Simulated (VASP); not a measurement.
```
CELL_PARAMETERS angstrom
      0.00000     3.30691     3.30691
      3.30691     0.00000     3.30691
      3.30691     3.30691     0.00000
ATOMIC_POSITIONS crystal
  Sn 0.00000 0.00000 0.00000
  Sn 0.25000 0.25000 0.25000
```

Level of theory: PBE GGA with D3 dispersion (zero damping), VASP's PBE PAW potentials (set 64) (plane waves; VASP). Numerical set-up: 520 eV cut-off, Gaussian smearing of 0.050 eV, potentials Sn_d.

Unless said otherwise, spin-orbit coupling is left out, though it shifts the bands of the heavy elements here.

Question: What does the run give for the band gap (along the path) with the smallest direct gap where there is one?

Answer: 
```
Item                                                         Result
-------------------------  ----------------------------------------
band gap (along the path)  none (metal, semimetal or under 0.01 eV)
```

The absolute energy has meaning only against runs of the same code, potentials and settings.

The compound is Sn in the diamond structure, grey tin, stable below 13 °C. It was relaxed first, which changed the volume by +6 %.
